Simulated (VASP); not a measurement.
Input for VASP

### INCAR
```
SYSTEM = Re
PREC = Accurate
ENCUT = 400
EDIFF = 1E-6
NELM = 100
ALGO = Normal
LREAL = .FALSE.
LASPH = .TRUE.
ISMEAR = 1
SIGMA = 0.1
GGA = PE
LMAXMIX = 6
LWAVE = .FALSE.
LCHARG = .FALSE.
ISIF = 2
```

KPOINTS:
```
Automatic mesh
0
Gamma
4 4 2
0 0 0
```

### POSCAR
```
Re
1
    2.6599417200    -4.6071547395     0.0000000000
    2.6599417200     4.6071547395     0.0000000000
    0.0000000000     0.0000000000     8.5966232400
Re
2
Direct
  0.3333330000   0.6666670000   0.2500000000
  0.6666670000   0.3333330000   0.7500000000
```

POTCAR, in this order: Re (PBE.64 set). Program: vasp_std.

What happens when VASP runs on this input?

There is a fault: the lattice was typed in bohr, and VASP reads ångström. The run did not converge; its last values are not results. Against the sound run, the volume grows by 570 %. The total energy still jumps by several eV in the last two steps, so neither it nor the pressure can be compared with the sound run's.

### standard output
```
...
DAV:  83    -0.279858820052E+01   -0.55841E-04   -0.52983E-04   271   0.530E-02    0.156E-01
DAV:  84    -0.279864163909E+01   -0.53439E-04   -0.51765E-04   271   0.114E-01    0.155E-01
DAV:  85    -0.279869249485E+01   -0.50856E-04   -0.50902E-04   231   0.643E-02    0.154E-01
DAV:  86    -0.279886252766E+01   -0.17003E-03   -0.15291E-03   344   0.585E-01    0.154E-01
DAV:  87    -0.279886280275E+01   -0.27509E-06   -0.22893E-03   325   0.714E-01    0.172E-01
DAV:  88    -0.279883941244E+01    0.23390E-04   -0.61310E-04   327   0.213E-01    0.982E-02
DAV:  89    -0.279889757735E+01   -0.58165E-04   -0.54428E-04   343   0.851E-02    0.721E-02
DAV:  90    -0.279894954623E+01   -0.51969E-04   -0.54290E-04   336   0.253E-01    0.434E-02
DAV:  91    -0.279899327625E+01   -0.43730E-04   -0.49296E-04   263   0.635E-02    0.477E-03
DAV:  92    -0.279904208028E+01   -0.48804E-04   -0.47527E-04   263   0.110E-01    0.391E-03
DAV:  93    -0.279908353423E+01   -0.41454E-04   -0.41488E-04   247   0.750E-02    0.211E-03
DAV:  94    -0.279912335199E+01   -0.39818E-04   -0.39761E-04   247   0.107E-01    0.144E-03
DAV:  95    -0.279916361216E+01   -0.40260E-04   -0.40149E-04   223   0.529E-02    0.182E-03
DAV:  96    -0.279920358084E+01   -0.39969E-04   -0.40106E-04   223   0.104E-01    0.131E-03
DAV:  97    -0.279924188366E+01   -0.38303E-04   -0.38271E-04   223   0.527E-02    0.219E-03
DAV:  98    -0.279928142273E+01   -0.39539E-04   -0.39603E-04   223   0.908E-02    0.243E-03
DAV:  99    -0.627676472341E+01   -0.34775E+01   -0.11967E+01   223   0.597E-02BRMIX: very serious problems
 the old and the new charge density differ
 old charge density:    14.00000 new   13.96234
    0.440E+02
DAV: 100    -0.340063612009E+01    0.28761E+01   -0.11737E+02   314   0.709E+01

 -----------------------------------------------------------------------------
|                                                                             |
|           W    W    AA    RRRRR   N    N  II  N    N   GGGG   !!!           |
|           W    W   A  A   R    R  NN   N  II  NN   N  G    G  !!!           |
|           W    W  A    A  R    R  N N  N  II  N N  N  G       !!!           |
|           W WW W  AAAAAA  RRRRR   N  N N  II  N  N N  G  GGG   !            |
|           WW  WW  A    A  R   R   N   NN  II  N   NN  G    G                |
|           W    W  A    A  R    R  N    N  II  N    N   GGGG   !!!           |
|                                                                             |
|     The electronic self-consistency was not achieved in the given           |
|     number of steps (NELM). The forces and other quantities evaluated       |
|     might not be reliable so examine the results carefully. If you find     |
|     spurious results, we suggest increasing NELM, if you were close to      |
|     convergence or switching to a different ALGO or adjusting the           |
|     density mixing parameters otherwise.                                    |
|                                                                             |
 -----------------------------------------------------------------------------

 -----------------------------------------------------------------------------
|                                                                             |
|               ----> ADVICE to this user running VASP <----                  |
|                                                                             |
|     Your highest band is occupied at some k-points! Unless you are          |
|     performing a calculation for an insulator or semiconductor, without     |
|     unoccupied bands, you have included TOO FEW BANDS!! Please increase     |
|     the parameter NBANDS in file INCAR to ensure that the highest band      |
|     is unoccupied at all k-points. It is always recommended to include      |
|     a few unoccupied bands to accelerate the convergence of                 |
|     molecular-dynamics runs (even for insulators or semiconductors),        |
|     since the presence of unoccupied bands improves wavefunction            |
|     prediction and helps to suppress 'band-crossings'.                      |
|                                                                             |
 -----------------------------------------------------------------------------

BRMIX: very serious problems
 the old and the new charge density differ
 old charge density:    13.96234 new   14.00000
   1 F= -.34006361E+01 E0= -.33921389E+01  d E =-.254915E-01
```

File OUTCAR:
```
------------------------ aborting loop EDIFF was not reached (unconverged)  ----------------------------
  FORCE on cell =-STRESS in cart. coord.  units (eV):
  Direction    XX          YY          ZZ          XY          YZ          ZX
  --------------------------------------------------------------------------------------
  Total       -4.8193620     -4.8193631     17.7246758     -0.0000000      0.0000000     -0.0000000
  in kB      -36.6469067    -36.6469152    134.7801926     -0.0000000      0.0000000     -0.0000000
  external PRESSURE =      20.4954569 kB  Pullay stress =       0.0000000 kB
  volume of cell :      210.70
      direct lattice vectors                 reciprocal lattice vectors
     2.659941720 -4.607154740  0.000000000     0.187974043 -0.108526852  0.000000000
     2.659941720  4.607154740  0.000000000     0.187974043  0.108526852  0.000000000
     0.000000000  0.000000000  8.596623240     0.000000000  0.000000000  0.116324744
 POSITION                                       TOTAL-FORCE (eV/Angst)
 -----------------------------------------------------------------------------------
      2.65994      1.53572      2.14916        -0.000000     -0.000000      0.000000
      2.65994     -1.53572      6.44747         0.000000      0.000000      0.000000
 -----------------------------------------------------------------------------------
    total drift:                               -0.000046      0.000325      0.000098
  FREE ENERGIE OF THE ION-ELECTRON SYSTEM (eV)
  ---------------------------------------------------
  free  energy   TOTEN  =        -3.4006361201 eV

  energy  without entropy=       -3.3751446047  energy(sigma->0) =       -3.39213895
```
(Selected blocks of OUTCAR.)

To mend it, correct POSCAR, correct KPOINTS.
File POSCAR:
```
Re
1
    1.4076000000    -2.4380350000     0.0000000000
    1.4076000000     2.4380350000     0.0000000000
    0.0000000000     0.0000000000     4.5492000000
Re
2
Direct
  0.3333330000   0.6666670000   0.2500000000
  0.6666670000   0.3333330000   0.7500000000
```
File KPOINTS:
```
Automatic mesh
0
Gamma
11 11 6
0 0 0
```
The mended run (PBE GGA, plane waves, VASP's PBE PAW potentials (set 64)) converges, and its OSZICAR ends with
```
   1 F= -.24777496E+02 E0= -.24777445E+02  d E =-.153225E-03
```

The compound is Re in the hcp structure. The cell was not relaxed at this level. The warning that the highest band is occupied came from the faulty run only.
